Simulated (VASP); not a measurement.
# A slab model of 3 units of blue phosphorene on TaC(111), part 3 of 4

How does 3 units of blue phosphorene on TaC(111) behave as a surface?

VASP 6.6.1; PBE with D3(BJ); plane waves and PAW (Ta, C, P).

So far. Step 3 (Going on with the relaxation): The run ended after 29 ionic steps, 0.011 eV below its first step, once the forces on the free atoms met EDIFFG = -0.03.

**4. Potential and states of the slab**

A static run writes the electrostatic potential without exchange and correlation (LVHAR), which is flat in the vacuum and gives the level to count from. The dipole correction cancels the field that unlike faces would set up across the vacuum.

INCAR reads:

```
SYSTEM = Ta4P6C3
PREC = Normal
ENCUT = 400
EDIFF = 1E-06
NELM = 120
ISMEAR = -1
SIGMA = 0.1
LREAL = Auto
ALGO = Fast
GGA = PE
IVDW = 12
NBANDS = 61
LORBIT = 11
LWAVE = .FALSE.
LCHARG = .TRUE.
IDIPOL = 3
LDIPOL = .TRUE.
DIPOL = 0.5 0.5 0.471
LVHAR = .TRUE.
LVACPOTAV = .TRUE.
LELF = .TRUE.
NEDOS = 1500
```

POSCAR reads:

```
Ta4P6C3
1.0
    3.2800000000      0.0000000000      0.0000000000
   -1.6400000000      2.8405633244      0.0000000000
    0.0000000000      0.0000000000     38.7060426893
Ta C P
4 3 6
Direct
    0.6666666700      0.3333333300      0.2416559515
    0.3333333300      0.6666666700      0.3026923910
    0.0000000000      0.0000000000      0.3681712353
    0.6666666700      0.3333333300      0.4297065571
    0.0000000000      0.0000000000      0.2694529371
    0.6666666700      0.3333333300      0.3354218069
    0.3333333300      0.6666666700      0.4009854156
    0.6666666700      0.3333333300      0.4939117905
    0.3333333300      0.6666666700      0.5259242042
    0.0000000000      0.0000000000      0.6054918631
    0.6666666700      0.3333333300      0.6373487801
    0.6666666700      0.3333333300      0.7411967357
    0.3333333300      0.6666666700      0.7731151026
```

KPOINTS reads:

```
Automatic mesh
0
Gamma
12 12 1
0 0 0
```

Potentials, in the order of the species: Ta, C and P (PBE family, release 64).

The run is started by

```console
$ mpirun -np 4 vasp_std
```

Log:

```text
[banner, memory and clock lines left out]
running    4 mpi-ranks, on    1 nodes
 distrk:  each k-point on    4 cores,    1 groups
 distr:  one band on    1 cores,    4 groups

 POSCAR found type information on POSCAR TaC P
 POSCAR found :  3 types and      13 ions
 LDA part: xc-table for (Slater+PW92), standard interpolation
|                                                                             |
|           W    W    AA    RRRRR   N    N  II  N    N   GGGG   !!!           |
|           W    W   A  A   R    R  NN   N  II  NN   N  G    G  !!!           |
|           W    W  A    A  R    R  N N  N  II  N N  N  G       !!!           |
|           W WW W  AAAAAA  RRRRR   N  N N  II  N  N N  G  GGG   !            |
|           WW  WW  A    A  R   R   N   NN  II  N   NN  G    G                |
|           W    W  A    A  R    R  N    N  II  N    N   GGGG   !!!           |
|                                                                             |
|     The number of bands has been changed from the values supplied in        |
|     The orbitals not found in the WAVECAR file will be initialized with     |
|     random numbers, which is usually adequate. For correlated               |
|     calculations, however, you should redo the groundstate calculation.     |
|     I found NBANDS = 61. Now, NBANDS = 64.                                  |
|                                                                             |

 POSCAR, INCAR and KPOINTS ok, starting setup
 FFT: planning ... GRIDC
 FFT: planning ... GRID_SOFT
 FFT: planning ... GRID
 WAVECAR not read
 entering main loop
       N       E                     dE             d eps       ncg     rms          rms(c)
DAV:   1     0.212304734159E+03    0.21230E+03   -0.20320E+04  2464   0.641E+02
DAV:   2    -0.939813953059E+02   -0.30629E+03   -0.28510E+03  3208   0.156E+02
DAV:   3    -0.120989216123E+03   -0.27008E+02   -0.26150E+02  3080   0.438E+01
DAV:   4    -0.121895792011E+03   -0.90658E+00   -0.90045E+00  3328   0.881E+00
DAV:   5    -0.121925990687E+03   -0.30199E-01   -0.30167E-01  3352   0.150E+00    0.426E+01
RMM:   6    -0.115768457217E+03    0.61575E+01   -0.24888E+01  2846   0.916E+00    0.186E+01
RMM:   7    -0.445210017738E+03   -0.32944E+03   -0.71308E+00  3820   0.456E+00    0.428E+01
RMM:   8    -0.290687731030E+03    0.15452E+03   -0.55232E+01  4060   0.122E+01    0.444E+01
RMM:   9    -0.184755102203E+03    0.10593E+03   -0.19188E+01  3543   0.640E+00    0.264E+01
RMM:  10    -0.117993719803E+03    0.66761E+02   -0.59587E+00  3137   0.437E+00    0.132E+01
RMM:  11    -0.111676599088E+03    0.63171E+01   -0.48950E+00  2977   0.380E+00    0.607E+00
RMM:  12    -0.111287258308E+03    0.38934E+00   -0.62298E-01  2839   0.185E+00    0.484E+00
RMM:  13    -0.110336955012E+03    0.95030E+00   -0.25021E-01  2963   0.111E+00    0.418E+00
RMM:  14    -0.109955018740E+03    0.38194E+00   -0.13045E-01  3006   0.766E-01    0.311E+00
RMM:  15    -0.109624593679E+03    0.33043E+00   -0.15959E-01  3072   0.800E-01    0.161E+00
RMM:  16    -0.109547978518E+03    0.76615E-01   -0.79686E-02  3081   0.616E-01    0.822E-01
RMM:  17    -0.109515257080E+03    0.32721E-01   -0.55229E-02  3182   0.496E-01    0.309E-01
RMM:  18    -0.109512033925E+03    0.32232E-02   -0.81332E-03  3025   0.240E-01    0.241E-01
RMM:  19    -0.109508385109E+03    0.36488E-02   -0.45709E-03  3303   0.144E-01    0.165E-01
RMM:  20    -0.109507326495E+03    0.10586E-02   -0.34498E-03  3161   0.117E-01    0.124E-01
RMM:  21    -0.109506839295E+03    0.48720E-03   -0.11470E-03  3210   0.698E-02    0.834E-02
RMM:  22    -0.109506925638E+03   -0.86343E-04   -0.52115E-04  3173   0.434E-02    0.734E-02
RMM:  23    -0.109507283870E+03   -0.35823E-03   -0.34476E-04  3308   0.311E-02    0.638E-02
RMM:  24    -0.109507441626E+03   -0.15776E-03   -0.23763E-04  3258   0.268E-02    0.628E-02
RMM:  25    -0.109506897913E+03    0.54371E-03   -0.59783E-05  3226   0.163E-02    0.526E-02
RMM:  26    -0.109506593305E+03    0.30461E-03   -0.18245E-05  3219   0.944E-03    0.470E-02
RMM:  27    -0.109506595528E+03   -0.22228E-05   -0.50810E-06  2710   0.491E-03    0.470E-02
RMM:  28    -0.109506131710E+03    0.46382E-03   -0.18570E-05  3361   0.644E-03    0.395E-02
RMM:  29    -0.109505717627E+03    0.41408E-03   -0.19779E-05  3457   0.684E-03    0.337E-02
RMM:  30    -0.109504985876E+03    0.73175E-03   -0.79590E-05  4032   0.129E-02    0.272E-02
RMM:  31    -0.109504807914E+03    0.17796E-03   -0.91499E-06  3308   0.541E-03    0.263E-02
RMM:  32    -0.109504704415E+03    0.10350E-03   -0.70499E-06  2977   0.411E-03    0.271E-02
RMM:  33    -0.109504398018E+03    0.30640E-03   -0.40470E-05  3706   0.831E-03    0.298E-02
RMM:  34    -0.109504317735E+03    0.80283E-04   -0.55705E-06  2996   0.386E-03    0.308E-02
RMM:  35    -0.109504163772E+03    0.15396E-03   -0.31530E-05  3686   0.753E-03    0.338E-02
RMM:  36    -0.109504104585E+03    0.59187E-04   -0.13077E-05  3170   0.487E-03    0.364E-02
RMM:  37    -0.109504099499E+03    0.50857E-05   -0.74962E-07  2131   0.196E-03    0.356E-02
RMM:  38    -0.109504072948E+03    0.26551E-04   -0.57927E-06  3002   0.308E-03    0.367E-02
RMM:  39    -0.109504071213E+03    0.17351E-05   -0.26265E-07  1909   0.118E-03    0.369E-02
RMM:  40    -0.109504065696E+03    0.55171E-05   -0.67758E-07  2214   0.126E-03    0.373E-02
RMM:  41    -0.109504061661E+03    0.40344E-05   -0.56890E-07  2072   0.114E-03    0.376E-02
RMM:  42    -0.109504058308E+03    0.33529E-05   -0.58556E-07  2148   0.112E-03    0.377E-02
RMM:  43    -0.109504055383E+03    0.29255E-05   -0.99109E-07  2286   0.134E-03    0.377E-02
RMM:  44    -0.109504054386E+03    0.99719E-06   -0.30799E-07  1733   0.913E-04
|                                                                             |
|           W    W    AA    RRRRR   N    N  II  N    N   GGGG   !!!           |
|           W    W   A  A   R    R  NN   N  II  NN   N  G    G  !!!           |
|           W    W  A    A  R    R  N N  N  II  N N  N  G       !!!           |
|           W WW W  AAAAAA  RRRRR   N  N N  II  N  N N  G  GGG   !            |
|           WW  WW  A    A  R   R   N   NN  II  N   NN  G    G                |
|           W    W  A    A  R    R  N    N  II  N    N   GGGG   !!!           |
|                                                                             |
|     Did not find any points to average over, which means that no vacuum     |
|     field-free region was found. Please increase the size of  your cell     |
|     in the dimension of the dipole correction to obtain accurate            |
|     workfunction values.                                                    |
|                                                                             |

   1 F= -.11412014E+03 E0= -.11406390E+03  d E =-.112470E+00
```

Run time: 50 s. Hardware: 4 MPI ranks of Intel Xeon 6975P-C (Granite Rapids), shared host; peak memory 0.76 GiB.

From OUTCAR (step 4):

```text
The static configuration has the point symmetry C_3v.

 Found     19 irreducible k-points:

   k-points           NKPTS =     19   k-points in BZ     NKDIM =     19   number of bands    NBANDS=     64

   NELECT =      62.0000    total number of electrons

 dipolmoment           0.000000      0.000000      0.014338 electrons x Angstroem

 E-fermi :   1.8102

 k-point     1 :       0.0000    0.0000    0.0000
  band No.  band energies     occupation
    ...
     29       1.0056      1.99936
     30       1.0117      1.99932
     31       1.4975      1.91599
     32       1.8661      0.72774
     33       1.8661      0.72762
     34       2.8967      0.00004
     35       2.8967      0.00004
     36       3.1037      0.00000
     37       3.5890      0.00000
     38       3.5890      0.00000
    ...

 k-point     2 :       0.0833    0.0000    0.0000
  band No.  band energies     occupation
    ...
     29       0.9656      1.99957
     30       1.0630      1.99886
     31       1.5835      1.81225
     32       1.9127      0.52802
     33       1.9189      0.50460
     34       2.3695      0.00742
     35       3.0051      0.00001
     36       3.3206      0.00000
     37       3.6692      0.00000
     38       3.6894      0.00000
    ...

 Edisp (eV)   -4.61608

  Total     -17.46733   -17.46733    -1.39648    -0.00000     0.00000     0.00000
  in kB     -77.60326   -77.60326    -6.20423    -0.00000     0.00000     0.00000
  external pressure =      -53.80 kB  Pullay stress =        0.00 kB

 POSITION                                       TOTAL-FORCE (eV/Angst)
 -----------------------------------------------------------------------------------
      1.64000      0.94685      9.35355        -0.000000      0.000000      0.015789
     -0.00000      1.89371     11.71602         0.000000      0.000000      0.020474
      0.00000      0.00000     14.25045         0.000000      0.000000      0.002714
      1.64000      0.94685     16.63224        -0.000000     -0.000000     -0.007951
      0.00000      0.00000     10.42946         0.000000      0.000000      0.016849
      1.64000      0.94685     12.98285        -0.000000      0.000000     -0.008702
     -0.00000      1.89371     15.52056         0.000000     -0.000000     -0.015372
      1.64000      0.94685     19.11737         0.000000      0.000000      0.008591
     -0.00000      1.89371     20.35644        -0.000000      0.000000      0.014274
      0.00000      0.00000     23.43619         0.000000      0.000000      0.007856
      1.64000      0.94685     24.66925        -0.000000      0.000000     -0.009349
      1.64000      0.94685     28.68879         0.000000      0.000000     -0.025024
     -0.00000      1.89371     29.92423         0.000000      0.000000     -0.020148
 -----------------------------------------------------------------------------------
    total drift:                               -0.000040     -0.000066      0.085298

  FREE ENERGIE OF THE ION-ELECTRON SYSTEM (eV)
  ---------------------------------------------------
  free  energy   TOTEN  =      -114.1201392949 eV

  energy  without entropy=     -114.0076696346  energy(sigma->0) =     -114.06390446

 vacuum level on the upper side and lower side of the slab         6.770         6.490

 total charge
# of ion       s       p       d       tot
------------------------------------------
    1        0.592   0.705   3.276   4.573
    2        0.561   0.890   3.424   4.875
    3        0.565   0.898   3.420   4.883
    4        0.586   0.802   3.414   4.801
    5        0.872   1.534   0.000   2.406
    6        0.855   1.545   0.000   2.400
    7        0.868   1.541   0.000   2.409
    8        1.047   1.403   0.000   2.449
    9        1.105   1.353   0.000   2.459
   10        1.098   1.354   0.000   2.452
   11        1.097   1.357   0.000   2.454
   12        1.097   1.356   0.000   2.452
   13        1.096   1.355   0.000   2.451
--------------------------------------------------
tot         11.438  16.094  13.534  41.065

[... 6 parts as in an earlier step ...]

[... 6 further parts left out ...]
```

This step gave:

```
electronic cycles                          : 44
Fermi energy                               : 1.810 eV
DOS at the Fermi level                     : 3.444 states/eV/cell
dipole moment                              : 0, 0, 0.01434 e·Å
vacuum levels                              : 6.77, 6.49 eV
work functions of the upper and lower face : 4.960, 4.680 eV
```

The density of states has structure finer than the step of the table below, so its rows give means over 0.5 eV, whole bins alone (the curve runs from -12.0 to 7.95 eV). Peaks (eV: height): total -4.51: 11.7, 2.29: 10.3, 3.69: 12.1, 6.14: 10.1; Ta s -6.40: 0.749, -0.82: 0.173, 4.92: 0.497; Ta p -11.24: 0.556, -4.51: 1.29, -0.82: 0.379, 6.64: 0.468; Ta d -4.19: 4.01, -0.91: 2.97, 2.29: 4.84, 3.69: 5.19; C s -11.32: 1.93, 7.05: 0.348.

Means over bins of 0.082 eV. Table of density of states by energy, zero at the Fermi level; means over each step; 7 of 8 lines; values in states/eV/cell:

```csv
energy (eV),total,Ta s,Ta p,Ta d,C s,C p,P s
-11.5,4.70,0.246,0.457,0.949,1.72,0.00819,0.313
-11.0,3.25,0.166,0.407,0.513,1.25,0.00784,0.155
-10.5,1.51,0.0149,0.0678,0.0534,0.161,9.1e-4,0.495
-10.0,2.03,0.00284,0.00428,0.00618,0.00321,1.4e-4,0.859
-9.5,1.54,0.00296,0.00302,0.00570,8.3e-4,2.0e-4,0.675
-9.0,1.41,0.00890,0.00905,0.0135,0.00231,6.7e-4,0.631
-8.5,2.06,0.0281,0.0279,0.0382,0.00711,0.00243,0.909
-8.0,1.02,0.0265,0.00676,0.0263,0.00161,0.0115,0.448
-7.5,2.69,0.223,0.0278,0.223,0.00827,0.125,0.900
-7.0,2.26,0.358,0.0663,0.440,0.0210,0.245,0.317
-6.5,3.79,0.614,0.181,0.841,0.0374,0.486,0.0390
-6.0,4.62,0.543,0.242,0.930,0.0413,0.547,0.0844
-5.5,6.01,0.483,0.365,1.13,0.0370,0.675,0.168
-5.0,8.35,0.301,0.597,1.92,0.0284,1.09,0.243
-4.5,11.3,0.109,1.17,3.45,0.0254,1.91,0.254
-4.0,11.1,0.0704,0.846,3.57,0.0177,1.79,0.177
-3.5,7.34,0.0440,0.345,1.76,0.0102,0.729,0.182
-3.0,5.49,0.0414,0.226,1.06,0.0105,0.479,0.139
-2.5,5.25,0.0349,0.174,0.917,0.00839,0.352,0.201
-2.0,4.22,0.0218,0.0588,0.951,0.00341,0.124,0.170
-1.5,4.55,0.0316,0.0864,1.19,0.00393,0.0745,0.146
-1.0,5.94,0.132,0.304,2.60,0.0133,0.173,0.0983
-0.5,5.43,0.111,0.332,2.61,0.0117,0.255,0.0497
0.0,3.46,0.0416,0.224,2.13,0.00829,0.185,0.0134
0.5,3.48,0.0431,0.0939,1.76,0.0102,0.158,0.0812
1.0,6.42,0.0524,0.145,2.59,0.0156,0.235,0.198
1.5,8.50,0.0681,0.166,3.31,0.0236,0.301,0.235
2.0,9.79,0.108,0.186,4.32,0.0311,0.374,0.199
2.5,9.42,0.128,0.136,4.33,0.0394,0.404,0.171
3.0,10.8,0.170,0.157,4.82,0.0453,0.424,0.207
3.5,11.1,0.229,0.162,4.91,0.0515,0.546,0.222
4.0,10.8,0.237,0.161,4.09,0.0674,0.467,0.188
4.5,8.55,0.366,0.178,2.70,0.0898,0.317,0.226
5.0,7.04,0.466,0.234,2.16,0.110,0.305,0.112
5.5,6.17,0.404,0.242,1.69,0.118,0.248,0.0392
6.0,9.22,0.334,0.359,2.07,0.177,0.418,0.0819
6.5,9.39,0.298,0.459,2.30,0.272,0.520,0.0759
7.0,7.09,0.282,0.428,1.72,0.340,0.367,0.0413
7.5,5.37,0.187,0.372,1.24,0.269,0.385,0.0279
```

The planar average of the electrostatic potential oscillates, so the rows of the table below give means over windows of 2 Å about each position, cut where the curve ends. Its maxima inside the range that stand out by 2 % of the span (Å: eV): 9.8: -8.02, 11.1: -6.71, 12.4: -6.64, 13.0: -7.22, 13.6: -6.67, 14.9: -6.83, 16.1: -7.82, 18.0: 1.38, 19.8: -10.6, 21.9: 3.73, 24.1: -10.6, 26.7: 4.62, 29.3: -10.5. Its minima: 9.5: -8.51, 10.2: -9.28, 11.7: -9.08, 12.7: -7.75, 13.2: -7.72, 14.2: -9.12, 15.8: -9.03, 16.5: -8.65, 19.2: -15.1, 20.3: -15.1, 23.5: -14.8, 24.6: -14.8, 28.7: -14.8, 29.8: -14.8.

Zero at the Fermi level. The planar average of the electrostatic potential by height; means over each step:

```csv
height (Å),planar average of the electrostatic potential (eV)
0,4.69
2,4.69
4,4.69
6,4.63
8,0.648
10,-8.24
12,-7.77
14,-7.83
16,-8.23
18,-3.53
20,-12.3
22,1.16
24,-12.7
26,1.74
28,-4.11
30,-8.79
32,4.57
34,4.97
36,4.97
38,4.78
```

Density of states in the PAW spheres, an atom over height of the layer and energy from the Fermi level.

Ten even steps from '_' (0.00 states/eV) to '@' (1.51 states/eV), each cell a mean:
```
==__::__::__--____________
**__--__::__--____________
%%__--..::__++____________
%%__::__::__##__......____
++__::__::__++____..__....
..__..__..__--____....::::
..__..__..__::____....::::
..__..__..__........::::::
..__......__--::::........
..__::..::__::::::........
--..==::==..--..::........
++--##--##--++....::..::::
**==@@--@@++**::..........
++--%%--@@==++............
--::++..==::--........::::
--::--..--..::............
::..--..--..::....________
::..--__--..::....________
..__::__::..::____________
____..__..__..____________
____..__..________........
______________________....
```
Columns: height of the layer (Å) from 9.4 to 29.9 (not evenly spaced); rows upwards: energy from the Fermi level (eV) from -7.9 to 0.5.

Valence density in the ca plane at fractional y = 0.333, with atoms of Ta and C and P within 0.2 Å of it. It is the smooth field of the valence electrons, not physical close to the nuclei.

Ten even steps from '0' (0.0 e/Å³) to '9' (1.6 e/Å³), each cell a mean:
```
00000000000000000001222221111344321111222211
00000000000000000012222211112588631111122222
00000000000000000012321111113799831111122222
00000000000000000012221111112699731111122222
00000000000000000012222211112466421111222221
00000000000000000001112222111222211112221111
00000000000000000001112232211111111222321110
00000000000000000000112332211111111223321110
00000000000000000001112222111122111122221110
```
Columns run along c (16.0 Å, from fractional 0.05 to 0.46 of the cell), rows up along a (3.3 Å). Atoms in or near the plane, at fractional coordinates: Ta at (0.24, 0.67), Ta at (0.43, 0.67), C at (0.34, 0.67).

Electrostatic potential energy in the ca plane at fractional y = 0.333, with atoms of Ta and C and P within 0.2 Å of it. With pseudopotentials it is smooth inside the atoms' cores, unlike the true potential.

Values in eV, 5 rows by 16 columns, each cell a mean:
```
  6   6   6   6   6   5  -2 -17  -8   0  -3 -10  -1   0 -14 -13
  6   6   6   6   6   5  -7 -24 -14   2  -8 -22   1  -1 -21 -20
  6   6   6   6   6   5  -3 -17  -8   0  -3 -11  -1   0 -14 -13
  6   6   6   6   6   6   4  -2  -1  -6  -6  -1  -8  -3  -1   0
  6   7   6   6   6   6   4  -1  -1  -6  -6  -1  -9  -3  -1   0
```
Columns run along c (16.0 Å, from fractional 0.05 to 0.46 of the cell; values clipped at the 3rd and 97th percentile), rows up along a (3.3 Å). Atoms in or near the plane, at fractional coordinates: Ta at (0.24, 0.67), Ta at (0.43, 0.67), C at (0.34, 0.67).

ELF in the ca plane at fractional y = 0.333, with atoms of Ta and C and P within 0.2 Å of it. It is the smooth field of the valence electrons, not physical close to the nuclei.

Values, 5 rows by 16 columns, each cell a mean:
```
0.23 0.31 0.51 0.72 0.38 0.33 0.15 0.10 0.66 0.71 0.56 0.19 0.09 0.40 0.71 0.85
0.06 0.24 0.63 0.39 0.53 0.19 0.03 0.06 0.78 0.44 0.41 0.05 0.02 0.22 0.43 0.83
0.22 0.30 0.51 0.71 0.39 0.33 0.15 0.10 0.66 0.70 0.57 0.20 0.08 0.39 0.69 0.84
0.52 0.37 0.20 0.40 0.16 0.49 0.45 0.29 0.28 0.44 0.63 0.53 0.27 0.66 0.57 0.36
0.54 0.37 0.18 0.39 0.16 0.49 0.45 0.30 0.27 0.43 0.63 0.54 0.28 0.66 0.56 0.34
```
Columns run along c (16.0 Å, from fractional 0.26 to 0.67 of the cell), rows up along a (3.3 Å). Atoms in or near the plane, at fractional coordinates: Ta at (0.43, 0.67), C at (0.34, 0.67), P at (0.49, 0.67), P at (0.64, 0.67).

The density of states holds every band computed, so its fall toward the upper end of the range is no gap.

The map of layer states is cut here 0.5 eV above the Fermi level, so it leaves out the states above that.

The vacuum level lies 4.96 eV above the Fermi level at the upper face; the two faces differ by 0.28 eV, the step that the slab's dipole of 0.014 e·Å makes.

The program found no field-free point at its default tolerance, but its printed level agrees with the flat part of the planar average.

On this mesh the fine structure of the density of states is sampling noise, and high empty states may be cut by the number of bands.

[end of part 3 of 4]

[Lines on the potential files, build, host, timing and source positions are cut from VASP's logs without a mark.]

[Logs are printed without paths, hosts, clocks, repeated set-up lines and the standing remarks that a program may print on its own settings, such as how far it seeks lower states.]

[Hosts, paths, dates, database ids (printed as entryN), source tags and the programs' standing remarks are cut or masked in the printed files.]

[In band tables of VASP the shares of atoms and orbitals are scaled to a sum of 1 inside the atoms' spheres.]

[Runs that stopped without an error message from VASP are left out.]
